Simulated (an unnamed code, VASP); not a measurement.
# KMgBr3 (perovskite type (invented)): VASP beside the unnamed code, part 2 of 3

One calculation is typed for both programs; each brings its own data sets. How far apart do they land? The cell is generated by rule, not measured, and may not be a known phase. The cell is taken from a series of runs on this material, whose earlier steps may have relaxed, scaled, displaced or heated it; both programs get it as it stands.

VASP 6.6.1 and the unnamed code.

So far: Set-up; the unnamed code: zone-centre phonons, PBE.

## Step 3: VASP: zone-centre phonons, PBE

Level of this step: PBE; plane waves and PAW (K_sv, Mg, Br); invented cell (VASP).

The same cell, functional and mesh now go to VASP, with its own data sets.

Lines of VASP's logs that name or quote its potential files are left out.

INCAR

```
SYSTEM = KMgBr3
PREC = Accurate
ENCUT = 600
EDIFF = 1E-08
NELM = 120
ISMEAR = 0
SIGMA = 0.01
LREAL = .FALSE.
ALGO = Normal
GGA = PE
NBANDS = 22
LORBIT = 11
LWAVE = .FALSE.
LCHARG = .FALSE.
ISIF = 2
IBRION = 8
LEPSILON = .TRUE.
LASPH = .TRUE.
GGA_COMPAT = .FALSE.
EFERMI = MIDGAP
KPAR = 2
```

POSCAR

```
KMgBr3
1.0
    5.3605768829      0.0000000000      0.0000000000
    0.0000000000      5.3605768829      0.0000000000
    0.0000000000      0.0000000000      5.3605768829
K Mg Br
1 1 3
Direct
    0.0000000000      0.0000000000      0.0000000000
    0.5000000000      0.5000000000      0.5000000000
    0.5000000000      0.5000000000      0.0000000000
    0.5000000000      0.0000000000      0.5000000000
    0.0000000000      0.5000000000      0.5000000000
```

KPOINTS

```
Automatic mesh
0
Gamma
4 4 4
0 0 0
```

The projector-augmented-wave data sets are K_sv, Mg and Br (PBE family, release 64).

Command:

```bash
$ mpirun -np 2 vasp_std
```

What it wrote:

```text
[banner, memory and clock lines left out]
running    2 mpi-ranks, on    1 nodes
 distrk:  each k-point on    1 cores,    2 groups
 distr:  one band on    1 cores,    1 groups

 POSCAR found type information on POSCAR K MgBr
 POSCAR found :  3 types and       5 ions
 LDA part: xc-table for (Slater+PW92), standard interpolation
 POSCAR, INCAR and KPOINTS ok, starting setup
 FFT: planning ... GRIDC
 FFT: planning ... GRID_SOFT
 FFT: planning ... GRID
 WAVECAR not read
 entering main loop
       N       E                     dE             d eps       ncg     rms          rms(c)
DAV:   1     0.223043622687E+03    0.22304E+03   -0.14321E+04   440   0.139E+03
DAV:   2     0.253276519555E+01   -0.22051E+03   -0.21102E+03   638   0.259E+02
DAV:   3    -0.153054469691E+02   -0.17838E+02   -0.17750E+02   570   0.719E+01
DAV:   4    -0.157725391989E+02   -0.46709E+00   -0.46645E+00   720   0.111E+01
DAV:   5    -0.157796992117E+02   -0.71600E-02   -0.71591E-02   596   0.120E+00    0.377E+00
DAV:   6    -0.153474393171E+02    0.43226E+00   -0.65344E-01   518   0.314E+00    0.237E+00
DAV:   7    -0.152637107127E+02    0.83729E-01   -0.35050E-01   536   0.248E+00    0.107E+00
DAV:   8    -0.152649849354E+02   -0.12742E-02   -0.26994E-02   606   0.915E-01    0.146E-01
DAV:   9    -0.152650794587E+02   -0.94523E-04   -0.59542E-04   568   0.141E-01    0.755E-02
DAV:  10    -0.152652332063E+02   -0.15375E-03   -0.29413E-04   536   0.119E-01    0.110E-02
DAV:  11    -0.152652351678E+02   -0.19615E-05   -0.11224E-05   658   0.184E-02    0.429E-03
DAV:  12    -0.152652350430E+02    0.12482E-06   -0.11715E-06   542   0.727E-03    0.157E-03
DAV:  13    -0.152652349289E+02    0.11406E-06   -0.47543E-07   556   0.433E-03    0.584E-04
DAV:  14    -0.152652349866E+02   -0.57715E-07   -0.30971E-08   524   0.119E-03    0.192E-04
DAV:  15    -0.152652349932E+02   -0.65900E-08   -0.11450E-09   388   0.215E-04
   1 F= -.15265235E+02 E0= -.15265235E+02  d E =0.000000E+00
 Linear response reoptimize wavefunctions to high precision
DAV:   1    -0.152652350062E+02   -0.13000E-07   -0.17750E-10   346   0.943E-05
DAV:   2    -0.152652350060E+02    0.18417E-09   -0.82012E-11   340   0.384E-05
DAV:   3    -0.152652350062E+02   -0.20600E-09   -0.23190E-11   346   0.211E-05
 Linear response G [H, r] |phi>, progress :
  Direction:   1
       N       E                     dE             d eps       ncg     rms
RMM:   1    -0.120321834176E+03   -0.12032E+03    0.47799E+02   954   0.101E+02
RMM:   2    -0.119047804796E+03    0.12740E+01   -0.89441E+00   780   0.186E+01
RMM:   3    -0.119364293980E+03   -0.31649E+00   -0.16794E+00   875   0.466E+00
RMM:   4    -0.119409495561E+03   -0.45202E-01   -0.32895E-01   934   0.138E+00
RMM:   5    -0.119420586237E+03   -0.11091E-01   -0.62002E-02   924   0.548E-01
RMM:   6    -0.119422536394E+03   -0.19502E-02   -0.21547E-02   937   0.258E-01
RMM:   7    -0.119423189827E+03   -0.65343E-03   -0.26326E-04   950   0.110E-01
RMM:   8    -0.119423306042E+03   -0.11622E-03   -0.44757E-03   953   0.528E-02
RMM:   9    -0.119423342064E+03   -0.36022E-04    0.18990E-03   904   0.245E-02
RMM:  10    -0.119423345251E+03   -0.31867E-05    0.44549E-03   875   0.112E-02
RMM:  11    -0.119423346019E+03   -0.76831E-06    0.11135E-03   840   0.553E-03
RMM:  12    -0.119423346802E+03   -0.78220E-06   -0.24312E-04   838   0.340E-03
RMM:  13    -0.119423345240E+03    0.15618E-05    0.36705E-04   804   0.227E-03
RMM:  14    -0.119423346456E+03   -0.12165E-05   -0.29863E-04   765   0.173E-03
RMM:  15    -0.119423346096E+03    0.36012E-06    0.25419E-04   725   0.143E-03
RMM:  16    -0.119423345643E+03    0.45286E-06    0.25746E-05   702   0.128E-03
RMM:  17    -0.119423345726E+03   -0.82321E-07    0.55785E-05   679   0.118E-03
RMM:  18    -0.119423345882E+03   -0.15628E-06    0.79061E-05   673   0.114E-03
RMM:  19    -0.119423345913E+03   -0.31031E-07    0.51759E-05   651   0.111E-03
RMM:  20    -0.119423345941E+03   -0.27994E-07    0.69815E-05   640   0.109E-03
 Linear response G [H, r] |phi>, progress :
  Direction:   2
       N       E                     dE             d eps       ncg     rms
RMM:   1    -0.128372936196E+03   -0.12837E+03    0.41230E+02   935   0.103E+02
RMM:   2    -0.124910865563E+03    0.34621E+01   -0.10008E+01   792   0.196E+01
RMM:   3    -0.125194962328E+03   -0.28410E+00   -0.16961E+00   895   0.478E+00
RMM:   4    -0.125239090208E+03   -0.44128E-01   -0.28277E-01   935   0.135E+00
RMM:   5    -0.125247949375E+03   -0.88592E-02   -0.58968E-02   936   0.560E-01
RMM:   6    -0.125249532865E+03   -0.15835E-02   -0.14114E-02   949   0.246E-01
RMM:   7    -0.125249478226E+03    0.54639E-04    0.45607E-05   965   0.118E-01
RMM:   8    -0.125250232466E+03   -0.75424E-03    0.56419E-03   964   0.563E-02
RMM:   9    -0.125250065144E+03    0.16732E-03   -0.53719E-03   923   0.293E-02
RMM:  10    -0.125250136031E+03   -0.70886E-04    0.30505E-03   889   0.135E-02
[...]
RMM:  11    -0.104660558200E+01    0.13866E-04   -0.44817E-06  1710   0.226E-03    0.475E-04
RMM:  12    -0.104660105831E+01    0.45237E-05    0.15575E-06  1651   0.108E-03    0.160E-04
RMM:  13    -0.104660143916E+01   -0.38085E-06    0.14236E-06  1578   0.543E-04    0.102E-04
RMM:  14    -0.104659998185E+01    0.14573E-05    0.36696E-07  1476   0.280E-04    0.710E-05
[...]
dielectric tensor                  component  3 :    -0.089    -0.283     3.170
 Linear response DOF=           4
 Linear response progress:
  Degree of freedom:   1/  4
       N       E                     dE             d eps       ncg     rms          rms(c)
RMM:   1    -0.318482531553E+00   -0.31848E+00    0.15684E-01  1260   0.244E+00
RMM:   2    -0.321614938691E+00   -0.31324E-02   -0.24393E-02  1346   0.575E-01    0.373E-02
RMM:   3    -0.323881420974E+00   -0.22665E-02   -0.44783E-03  1469   0.185E-01    0.444E-02
RMM:   4    -0.324008958969E+00   -0.12754E-03   -0.14440E-04  1527   0.330E-02    0.403E-02
RMM:   5    -0.324120686881E+00   -0.11173E-03   -0.35263E-05  1381   0.254E-02    0.437E-03
RMM:   6    -0.324125958731E+00   -0.52718E-05   -0.21666E-06  1577   0.619E-03    0.289E-03
RMM:   7    -0.324131456450E+00   -0.54977E-05   -0.42803E-07  1475   0.227E-03    0.884E-04
RMM:   8    -0.324135706441E+00   -0.42500E-05   -0.17317E-08  1645   0.829E-04    0.520E-04
RMM:   9    -0.324138904719E+00   -0.31983E-05    0.11967E-07  1606   0.468E-04    0.109E-04
RMM:  10    -0.324138969229E+00   -0.64510E-07    0.36856E-07  1721   0.215E-04    0.513E-05
RMM:  11    -0.324138710322E+00    0.25891E-06    0.21882E-07  1632   0.119E-04    0.192E-05
RMM:  12    -0.324138769802E+00   -0.59479E-07    0.53674E-08  1697   0.655E-05    0.847E-06
RMM:  13    -0.324138738151E+00    0.31651E-07    0.48801E-08  1665   0.439E-05    0.233E-06
RMM:  14    -0.324138722485E+00    0.15666E-07    0.13734E-08  1615   0.332E-05    0.254E-06
RMM:  15    -0.324138733683E+00   -0.11198E-07    0.12110E-08  1461   0.271E-05    0.924E-07
RMM:  16    -0.324138731244E+00    0.24384E-08    0.66097E-09  1332   0.238E-05    0.615E-07
 first order change of Fermi-energy  -0.34100E-04
 force on displaced ion       1 direction 1 :  -0.127   0.000  -0.000
 Born effective charge ion    1 direction 1 :   1.309   0.000   0.000
 Linear response progress:
  Degree of freedom:   2/  4
       N       E                     dE             d eps       ncg     rms          rms(c)
RMM:   1    -0.269841324640E-02   -0.26984E-02    0.31132E-03  1452   0.297E-01
RMM:   2    -0.264731646843E-02    0.51097E-04   -0.14995E-04  1370   0.580E-02    0.717E-02
RMM:   3    -0.260118544460E-02    0.46131E-04   -0.62606E-05  1321   0.268E-02    0.388E-02
RMM:   4    -0.258728193207E-02    0.13904E-04   -0.41912E-05  1349   0.234E-02    0.705E-03
RMM:   5    -0.257095618637E-02    0.16326E-04   -0.47825E-06  1376   0.935E-03    0.122E-03
RMM:   6    -0.256995022998E-02    0.10060E-05   -0.24380E-07  1476   0.208E-03    0.640E-04
RMM:   7    -0.256694332112E-02    0.30069E-05   -0.58769E-08  1464   0.125E-03    0.136E-04
RMM:   8    -0.256699645976E-02   -0.53139E-07   -0.79741E-09  1543   0.326E-04    0.729E-05
RMM:   9    -0.256709341468E-02   -0.96955E-07   -0.26048E-09  1545   0.178E-04    0.247E-05
RMM:  10    -0.256709023544E-02    0.31792E-08   -0.24147E-09  1601   0.720E-05    0.606E-06
 first order change of Fermi-energy   0.37634E-05
 force on displaced ion       2 direction 1 :  -1.956   0.000  -0.000
 Born effective charge ion    2 direction 1 :   2.455   0.000   0.000
 Linear response progress:
  Degree of freedom:   3/  4
       N       E                     dE             d eps       ncg     rms          rms(c)
RMM:   1    -0.150052935874E+00   -0.15005E+00    0.75078E-02  2217   0.144E+00
RMM:   2    -0.149537273763E+00    0.51566E-03   -0.22018E-03  1949   0.200E-01    0.376E-02
RMM:   3    -0.149894058730E+00   -0.35678E-03   -0.93600E-05  2081   0.376E-02    0.226E-02
RMM:   4    -0.150341100447E+00   -0.44704E-03   -0.49474E-05  2062   0.272E-02    0.730E-03
RMM:   5    -0.150362227589E+00   -0.21127E-04   -0.41409E-06  2286   0.856E-03    0.297E-03
RMM:   6    -0.150359234185E+00    0.29934E-05   -0.64399E-07  2366   0.308E-03    0.110E-03
RMM:   7    -0.150361813093E+00   -0.25789E-05   -0.17721E-07  2259   0.150E-03    0.281E-04
RMM:   8    -0.150357707238E+00    0.41059E-05    0.63571E-07  2435   0.691E-04    0.862E-05
RMM:   9    -0.150358125476E+00   -0.41824E-06   -0.85182E-07  2448   0.320E-04    0.866E-05
RMM:  10    -0.150358211846E+00   -0.86370E-07    0.74980E-07  2584   0.146E-04    0.223E-05
RMM:  11    -0.150358241468E+00   -0.29621E-07   -0.20541E-07  2614   0.749E-05    0.658E-06
RMM:  12    -0.150358280435E+00   -0.38967E-07    0.30856E-07  2614   0.404E-05    0.632E-06
RMM:  13    -0.150358267852E+00    0.12583E-07    0.99622E-09  2550   0.281E-05    0.365E-06
RMM:  14    -0.150358283830E+00   -0.15978E-07   -0.38508E-09  2528   0.245E-05    0.125E-06
RMM:  15    -0.150358282709E+00    0.11214E-08   -0.40227E-09  2399   0.211E-05    0.120E-06
 first order change of Fermi-energy   0.55909E-04
 force on displaced ion       3 direction 1 :  -0.774   0.000   0.000
 Born effective charge ion    3 direction 1 :  -0.829   0.000   0.000
 Linear response progress:
  Degree of freedom:   4/  4
       N       E                     dE             d eps       ncg     rms          rms(c)
RMM:   1    -0.150366677594E+00   -0.15037E+00    0.11776E-01  1425   0.148E+00
RMM:   2    -0.150644544105E+00   -0.27787E-03   -0.20134E-03  1309   0.190E-01    0.962E-02
RMM:   3    -0.151177734562E+00   -0.53319E-03   -0.37530E-04  1279   0.626E-02    0.461E-02
RMM:   4    -0.151777073462E+00   -0.59934E-03   -0.25254E-04  1323   0.483E-02    0.125E-02
RMM:   5    -0.151764983409E+00    0.12090E-04   -0.14409E-05  1389   0.170E-02    0.412E-03
RMM:   6    -0.151778096149E+00   -0.13113E-04   -0.11124E-06  1475   0.315E-03    0.298E-03
RMM:   7    -0.151790684034E+00   -0.12588E-04   -0.37890E-07  1418   0.238E-03    0.485E-04
RMM:   8    -0.151789869536E+00    0.81450E-06    0.94019E-08  1588   0.622E-04    0.288E-04
RMM:   9    -0.151789481744E+00    0.38779E-06    0.71526E-07  1577   0.246E-04    0.787E-05
RMM:  10    -0.151789846128E+00   -0.36438E-06    0.20760E-06  1639   0.104E-04    0.324E-05
RMM:  11    -0.151789865296E+00   -0.19168E-07    0.58038E-07  1608   0.582E-05    0.663E-06
RMM:  12    -0.151789889140E+00   -0.23844E-07    0.56475E-07  1646   0.313E-05    0.245E-06
RMM:  13    -0.151789867894E+00    0.21246E-07    0.84224E-08  1586   0.237E-05    0.852E-07
RMM:  14    -0.151789872603E+00   -0.47087E-08    0.72732E-08  1398   0.197E-05    0.712E-07
 first order change of Fermi-energy  -0.26320E-03
 force on displaced ion       3 direction 3 :   0.000  -0.000  -4.670
 Born effective charge ion    3 direction 3 :   0.000   0.000  -2.114
 Born effective charges drift removed
 Linear response finished
```

(Part 2 of 3 ends here.)

[Lines on the potential files, build, host, timing and source positions are cut from VASP's logs without a mark.]

[Logs are printed without paths, hosts, clocks, repeated set-up lines and the standing remarks that a program may print on its own settings, such as how far it seeks lower states.]

[Hosts, paths, dates, database ids (printed as entryN), source tags and the programs' standing remarks are cut or masked in the printed files.]

[VASP runs that did not converge can be left out without a line of their own.]
